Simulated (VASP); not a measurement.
Input:

```yaml
crystal:
  lattice:
    - [3.77045, 0.00000, 0.00000]
    - [0.00000, 3.69331, 0.00000]
    - [0.00000, 0.00000, 4.78632]
  atoms:
    - { symbol: Sn, position: [0.50000, 0.00000, 0.76200] }
    - { symbol: Sn, position: [0.00000, 0.50000, 0.23800] }
    - { symbol: O, position: [0.50000, 0.50000, 0.00000] }
    - { symbol: O, position: [0.02312, 0.00000, 0.00000] }
```

All values below come from PBE GGA, VASP's PBE PAW potentials (set 64) (plane waves; VASP). Settings: 520 eV cut-off, 5×6×4 Γ-centred mesh, Gaussian smearing of 0.050 eV, potentials Sn_d O.

Task: Give the force on each atom (eV/Å).

Result: 
```
atom      Fx     Fy      Fz
----  ------  -----  ------
Sn1    0.364  0.000  -1.250
Sn2    0.058  0.000   1.157
O3     0.444  0.000   0.188
O4    -0.867  0.000  -0.095
```

Task: Give the stress tensor in GPa (positive for a compressed cell).

Result: 
```
10.98   0.00  -1.22
 0.00  12.56   0.00
-1.22   0.00   8.47
```
The pressure is its mean diagonal, 10.67 GPa.

The compound is SnO in the litharge structure. The cell was not relaxed at this level.
